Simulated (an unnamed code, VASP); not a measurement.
# Cross-check of Os (free-standing square Os monolayer, spacing 2.74 A) between VASP and the unnamed code, part 2 of 2

One calculation is typed for both programs; each brings its own data sets. How far apart do they land? The cell is taken from a series of runs on this material, whose earlier steps may have relaxed, scaled, displaced or heated it; both programs get it as it stands.

VASP 6.6.1 and the unnamed code.

So far: Starting point; VASP: single point, PBE, DFT+U.

## 3. The unnamed code: single point, PBE, DFT+U

Level of this step: the unnamed code beside VASP: Kohn-Sham DFT, plane waves, PBE, DFT+U (unnamed code).

The unnamed code runs on its default PAW (the set named soft_2) files.

The same cell, functional, mesh and smearing now go to the unnamed code.

input.yaml

```yaml
crystal:
  lattice:
    - [2.65652856, 0.0, 0.0]
    - [0.0, 2.65652856, 0.0]
    - [0.0, 0.0, 14.0]
  atoms:
    - { symbol: Os, position: [0.0, 0.0, 0.5], spin: 1.0 }
magnetization:
  spin_polarized: true
kpoints:
  mp_grid: { grid: [5, 5, 1] }
hamiltonian:
  xc: pbe
  hubbard: { sites: [{ species: Os, l: d, u_eff: 1.0 }] }
scf:
  occupations: { method: fermi_dirac, width: 0.05 }
  max_iter: 120
  convergence: { dr2_threshold: 1.0e-08 }
basis:
  ecutwfc: 420.0
output:
  stress: true
```

The run is started by

```console
$ dft run input.yaml --threads 1 --pin off --max-ram 2048MiB --backend cpu --events-out ev --progress --plain --runs-dir out
```

Numbers of over 12 decimals in the logs are rounded to 6 here.

The log of the run:

```text
Warning: output.stress: scf.convergence.dr2_threshold = 1e-8 eV is looser than the 1e-10 eV advised for a printed stress (1e-10 eV for each atom of the cell: 1). What an SCF threshold leaves in a stress goes as its square root, and in the free energy as the threshold itself, and one threshold admits the most on a small cell: [figures from the program's tests cut] Set scf.convergence.dr2_threshold to 1e-10 eV or tighter. The threshold is an SCF's pass mark: one that does not reach it within its budget of iterations ends unconverged, or closes short of it on a stop that the run arms, and scf.convergence.dr2_threshold's page says what that costs each kind of run
Os: projections on atomic orbitals take those of the free atom [Kr 4d10 4f14] 5s2 5p6 5d6 6s2, of charge +0.00 (hamiltonian.pseudopotentials.projection_atoms); the dataset's partial waves leave at most 7.8e-5 of an orbital's norm unspanned inside its sphere
Engine: dft, aarch64-unknown-linux-gnu
Pseudopotentials: kind: paw
Pseudopotential: Os, paw, valence charge 16, recommended cutoff 420 eV (normal), Os.paw
Functional definition: PBE
  parameter kappa = 0.804
  parameter beta = 0.066725
  exchange = pbe_x(kappa = kappa, mu = beta*pi^2/3)
  correlation = pbe_c(beta = beta)
Crystal: 1 atoms, lattice volume = 98.800 Å³
Basis set: ecut = 420 eV, 1939 PW (Γ)
Bands: 13, of which v1, the nominal top of the filled ones, is band 8 counted from 1 (7 counted from 0)
Symmetry: 16 space group operations
Space group: P4/mmm (ITA 123), of the structure as read, at distance tolerance 4.6e-5 Å
Magnetic group: BNS 123.339 (UNI 999), of the structure as read, at distance tolerance 4.6e-5 Å
k-points: 6 of 25
Non-local potential: Os, projectors of the file, l = 0: 3, l = 1: 2, l = 2: 2, l = 3: 1
PAW form: soft (Blöchl's): semilocal exchange-correlation on the pseudo side does not see the compensation charge
PAW one-centre angular grid: Os, 590 points (default); XC on 64 Gauss nodes
Initial density: superposition of atomic densities (neutral atoms: chi_scale 0, normalization atom)
Starting moments: Σ|m| = 1 μB on 1 of 1 site
Initial wavefunctions: pseudopotential atomic-orbital guess
Functional: x = pbe(κ = 0.804, μ = 0.219515), c = pbe(β = 0.066725)
iter 1 solved again at ethr=5.48e-4 eV; its pass at ethr=3.10e-3 eV (dr2=8.77e-2 eV) is discarded
SCF iter   1: F=—  HF=-11380.114391 eV  |F-HF|=—  |Δ(HF+E_count)|=         —  Δρ=1.30e-2 (↑1.30e-2 ↓1.19e-2)  dr2=8.92e-2  dr2_m=1.07e-1  M=1.200 μB ∫|m|=1.200 μB  β_m=1.00  ethr=5.48e-4  ⟨swp⟩=1.2  Hψ=1174  notcnv=0
preconditioner: auto → none  [metal: Δε(μ)=0.107 eV  Ē_g=7.522 eV  σ=0.050 eV  W_gap=0.49  n_scr=8 (ndim 8)  ℏωp=10.6 eV  f_vac=0.673  D(μ)=2.73/eV (n_scr^D=8)  sad-step TF]
SCF iter   2: F=—  HF=-11380.245381 eV  |F-HF|=—  |Δ(HF+E_count)|=   1.31e-1  Δρ=5.97e-3 (↑5.97e-3 ↓5.43e-3)  dr2=6.47e-2  dr2_m=9.83e-3  M=1.333 μB ∫|m|=1.336 μB  β_m=1.00  ethr=5.48e-4  ⟨swp⟩=2.1  Hψ=264  notcnv=0
SCF iter   3: F=—  HF=-11380.258853 eV  |F-HF|=—  |Δ(HF+E_count)|=   1.35e-2  Δρ=1.40e-3 (↑8.16e-4 ↓1.40e-3)  dr2=6.08e-3  dr2_m=4.20e-4  M=1.314 μB ∫|m|=1.321 μB  β_m=0.30  ethr=4.04e-4  ⟨swp⟩=2.5  Hψ=334  notcnv=0  defer=2
SCF iter   4: F=—  HF=-11380.267411 eV  |F-HF|=—  |Δ(HF+E_count)|=   8.56e-3  Δρ=1.02e-3 (↑6.34e-4 ↓1.02e-3)  dr2=1.76e-3  dr2_m=2.65e-4  M=1.319 μB ∫|m|=1.327 μB  β_m=1.00  ethr=3.80e-5  ⟨swp⟩=2.4  Hψ=260  notcnv=0  defer=2
SCF iter   5: F=—  HF=-11380.272624 eV  |F-HF|=—  |Δ(HF+E_count)|=   5.21e-3  Δρ=7.74e-4 (↑4.10e-4 ↓7.74e-4)  dr2=4.33e-4  dr2_m=1.38e-4  M=1.297 μB ∫|m|=1.307 μB  β_m=0.30  ethr=1.10e-5  ⟨swp⟩=2.4  Hψ=216  notcnv=0  defer=2
SCF iter   6: F=—  HF=-11380.275418 eV  |F-HF|=—  |Δ(HF+E_count)|=   2.79e-3  Δρ=4.21e-4 (↑3.79e-4 ↓4.21e-4)  dr2=5.09e-5  dr2_m=1.37e-4  M=1.292 μB ∫|m|=1.303 μB  β_m=0.30  ethr=2.70e-6  ⟨swp⟩=2.2  Hψ=246  notcnv=0  defer=2
SCF iter   7: F=—  HF=-11380.276973 eV  |F-HF|=—  |Δ(HF+E_count)|=   1.56e-3  Δρ=6.50e-4 (↑3.01e-4 ↓6.50e-4)  dr2=1.03e-4  dr2_m=1.88e-4  M=1.285 μB ∫|m|=1.297 μB  β_m=0.30  ethr=3.18e-7  ⟨swp⟩=2.2  Hψ=215  notcnv=0  defer=2
SCF iter   8: F=—  HF=-11380.277953 eV  |F-HF|=—  |Δ(HF+E_count)|=   9.80e-4  Δρ=8.15e-4 (↑2.77e-4 ↓8.15e-4)  dr2=2.81e-4  dr2_m=2.15e-4  M=1.278 μB ∫|m|=1.291 μB  β_m=0.30  ethr=3.18e-7  ⟨swp⟩=1.4  Hψ=166  notcnv=0  defer=2
SCF iter   9: F=—  HF=-11380.278612 eV  |F-HF|=—  |Δ(HF+E_count)|=   6.59e-4  Δρ=9.38e-4 (↑2.86e-4 ↓9.38e-4)  dr2=4.89e-4  dr2_m=2.31e-4  M=1.272 μB ∫|m|=1.285 μB  β_m=0.30  ethr=3.18e-7  ⟨swp⟩=1.8  Hψ=190  notcnv=0  defer=2
[...]
spin-set hold released at iteration 19 (site moments' squared step at or under half its running peak, from the soft ceiling on): the magnetisation degrees of freedom join the quasi-Newton model from the next iteration; the mixer history was flushed
[...]
SCF 1 converged in 26 iterations: F = -11380.280827 eV  dr2 = 9.40e-10
  greatest PAW one-centre occupation: 1.000 electrons in one spin orbital (limit 2), on the Os atom at site 0 (counted from 0), in its partial waves of l = 0
Symmetry: 8 space group operations
k-points: 9 of 25
Initial density: read from a saved state, or passed on in memory by an earlier SCF of this step, an earlier step, the calling program or the single point that the run made first
Starting moments: Σ|m| = 1 μB on 1 of 1 site; this step starts from the density that it was given
[...]
preconditioner: auto → none  [insulator: Δε(μ)=0.312 eV  Ē_g=7.427 eV  σ=0.050 eV  W_gap=0.61  n_scr=8 (ndim 8)  ℏωp=10.6 eV  f_vac=0.685  D(μ)=1.11/eV (n_scr^D=6)  ε∞_Penn≈3.0]
[...]
SCF iter   5: F=-11380.280827 eV  HF=-11380.280827 eV  |F-HF|=5.71e-10  |Δ(HF+E_count)|=   9.81e-9  Δρ=5.47e-7 (↑5.47e-7 ↓4.85e-7)  dr2=7.85e-10  dr2_m=3.59e-11  M=1.227 μB ∫|m|=1.241 μB  ethr=6.25e-11  ⟨swp⟩=1.3  Hψ=641  notcnv=0
SCF iter   6: F=-11380.280827 eV  HF=-11380.280827 eV  |F-HF|=5.64e-10  |Δ(HF+E_count)|=  4.00e-11  Δρ=5.52e-7 (↑5.52e-7 ↓4.71e-7)  dr2=7.61e-10  dr2_m=3.67e-11  M=1.227 μB ∫|m|=1.241 μB  ethr=4.90e-12  ⟨swp⟩=1.0  Hψ=807  notcnv=0
SCF 2 converged in 6 iterations: F = -11380.280827 eV  dr2 = 7.61e-10
SCF iter   1: F=—  HF=-11380.114389 eV  |F-HF|=—  |Δ(HF+E_count)|=         —  Δρ=8.12e-3 (↑7.44e-4 ↓8.12e-3)  dr2=2.55e-2  dr2_m=1.53e-2  M=1.283 μB ∫|m|=1.296 μB  ethr=6.25e-6  ⟨swp⟩=1.0  Hψ=2116  notcnv=0
preconditioner: auto → none  [metal: Δε(μ)=0.082 eV  Ē_g=7.441 eV  σ=0.050 eV  W_gap=0.38  n_scr=8 (ndim 8)  ℏωp=10.6 eV  f_vac=0.685  D(μ)=1.66/eV (n_scr^D=6)]
SCF iter   2: F=—  HF=-11380.279848 eV  |F-HF|=—  |Δ(HF+E_count)|=         —  Δρ=6.77e-4 (↑2.79e-4 ↓6.77e-4)  dr2=3.94e-4  dr2_m=9.04e-5  M=1.230 μB ∫|m|=1.245 μB  ethr=6.25e-6  ⟨swp⟩=1.0  Hψ=1385  notcnv=0
SCF iter   3: F=—  HF=-11380.280772 eV  |F-HF|=—  |Δ(HF+E_count)|=   9.24e-4  Δρ=1.31e-4 (↑6.57e-5 ↓1.31e-4)  dr2=2.85e-5  dr2_m=2.56e-6  M=1.227 μB ∫|m|=1.241 μB  ethr=2.46e-6  ⟨swp⟩=1.0  Hψ=610  notcnv=0
SCF iter   4: F=—  HF=-11380.280818 eV  |F-HF|=—  |Δ(HF+E_count)|=   4.62e-5  Δρ=2.35e-5 (↑1.13e-5 ↓2.35e-5)  dr2=1.25e-7  dr2_m=2.14e-7  M=1.227 μB ∫|m|=1.241 μB  ethr=1.78e-7  ⟨swp⟩=1.0  Hψ=580  notcnv=0
SCF iter   5: F=—  HF=-11380.280826 eV  |F-HF|=—  |Δ(HF+E_count)|=   7.82e-6  Δρ=1.47e-5 (↑1.47e-5 ↓8.79e-6)  dr2=2.97e-7  dr2_m=4.89e-8  M=1.227 μB ∫|m|=1.241 μB  ethr=7.82e-10  ⟨swp⟩=1.0  Hψ=901  notcnv=0
SCF iter   6: F=—  HF=-11380.280827 eV  |F-HF|=—  |Δ(HF+E_count)|=   1.09e-6  Δρ=3.85e-6 (↑3.75e-6 ↓3.85e-6)  dr2=4.04e-8  dr2_m=3.37e-9  M=1.227 μB ∫|m|=1.241 μB  ethr=7.82e-10  ⟨swp⟩=1.0  Hψ=735  notcnv=0
SCF iter   7: F=-11380.280827 eV  HF=-11380.280827 eV  |F-HF|=1.86e-10  |Δ(HF+E_count)|=   5.20e-9  Δρ=1.37e-6 (↑6.32e-7 ↓1.37e-6)  dr2=1.28e-9  dr2_m=5.79e-10  M=1.227 μB ∫|m|=1.241 μB  ethr=6.25e-11  ⟨swp⟩=1.1  Hψ=673  notcnv=0
SCF iter   8: F=-11380.280827 eV  HF=-11380.280827 eV  |F-HF|=1.82e-10  |Δ(HF+E_count)|=  2.00e-11  Δρ=1.37e-6 (↑6.37e-7 ↓1.37e-6)  dr2=1.28e-9  dr2_m=5.81e-10  M=1.227 μB ∫|m|=1.241 μB  ethr=8.00e-12  ⟨swp⟩=1.0  Hψ=767  notcnv=0
SCF 3 converged in 8 iterations: F = -11380.280827 eV  dr2 = 1.28e-9
an SCF from another whole filling of 1 corrected shell (1 electron), with 8 of the crystal's symmetry operations given up (9 k-points in place of 6), reached no lower state that the run goes on to. This is no proof of a minimum. Whole fillings of corrected shells: 2 of 2 tried, 0 with no close
SCF converged after 26 iterations
Magnetization: 1.2270 μB (8.6135 up, 7.3865 down)
Absolute magnetization: 1.2414 μB (∫|ρ↑−ρ↓|, with the PAW one-centre terms)
Spin contamination: 0.0180 ħ² per cell (⟨S²⟩ above its minimum at these occupations)
Per-site moments (μB) at R_I (Å): [(0.993689, 1.095818031)]
Free energy (F): -11380.280827 eV
Harris-Foulkes:  -11380.280827 eV  (|F-HF|=5.88e-10)
Internal energy: -11380.257393 eV  (E = F + TS)
E sigma→0 (E₀):  -11380.269110 eV
Entropy (-TS):   -0.023435 eV (-23.435 meV/atom)
Fermi energy:    -1.007425 eV
--- Per-component energies (eV) ---
  E_band       = -478.297621
  E_kinetic    = 557.181185
  E_local      = -7026.745632  (includes V_loc(G=0)·N_el)
  E_nonlocal   = -1.644390
  E_hartree    = 3240.605307
  E_xc         = -262.097950
  E_vxc        = -277.647402  (∫ρ·V_xc dr)
  E_hubbard    = 0.960441  (on-site DFT+U / exact-exchange correction)
  E_vhub       = -1.513936  (the Hubbard potential's part of the band-sum identity)
  E_paw        = -9011.467533  (= ΣΔE_a)
  E_vpaw       = -209.137405  (= ΣTr[D̂ρ^β])
  E_aug_tail   = -0.000068  (compensation charges beyond the density's cutoff)
  E_ewald      = 1122.951248
  E_smearing   = -0.023435  (= −TS)
  E_closure    = -0.000000  (closes the sum)
  Σ components = -11380.280827   (vs F -11380.280827, Δ=0.00e0)
--- Stress (GPa, compression-positive) ---
       -9.428124       0.000000       0.000000
        0.000000      -9.428124       0.000000
        0.000000       0.000000       0.000125
  P = ⅓ Tr σ = -6.2854 GPa (-62.854 kbar)
Occupation matrices written to <dir>
```

Wall time 29 s (1 thread of Arm Neoverse N1, shared host); peak memory 0.32 GiB.

## 4. Comparison

Known differences besides the potentials themselves: U acts on the PAW sphere in VASP and on atomic orbitals in the unnamed code, so only states and trends compare; the data sets hold 16 valence electrons in the unnamed code (on its default PAW (the set named soft_2) files) and 8 in VASP; the cutoff is 420 eV in the unnamed code and 520 eV in VASP; site moments are counted in spheres of each program's own size. Total energies have different zeros and are not compared.

The two programs side by side:

| quantity | unnamed code | VASP | difference |
| --- | --- | --- | --- |
| pressure (GPa) | -6.29 | -6.44 | +0.16 |
| total moment (μB) | 1.23 | 1.31 | -0.08 |
| moment on Os1 (μB) | 0.99 | 1.29 | -0.29 |

Where the cell holds vacuum, a pressure given here is an average over it and none of the material.

## 5. What came out

| Property | Result |
| --- | --- |
| difference in total moment (single point, PBE, DFT+U) | -0.083 μB |

The difference in total moment is -0.083 μB (single point, PBE, DFT+U). The data sets hold unlike numbers of valence electrons (16 in the unnamed code and 8 in VASP), so part of the differences may come from the potentials. How closely two codes agree says nothing of how well the functional describes the real material.

[Lines on the potential files, build, host, timing and source positions are cut from VASP's logs without a mark.]

[Logs are printed without paths, hosts, clocks, repeated set-up lines and the standing remarks that a program may print on its own settings, such as how far it seeks lower states.]

[Hosts, paths, dates, database ids (printed as entryN), source tags and the programs' standing remarks are cut or masked in the printed files.]

[VASP runs that did not converge can be left out without a line of their own.]
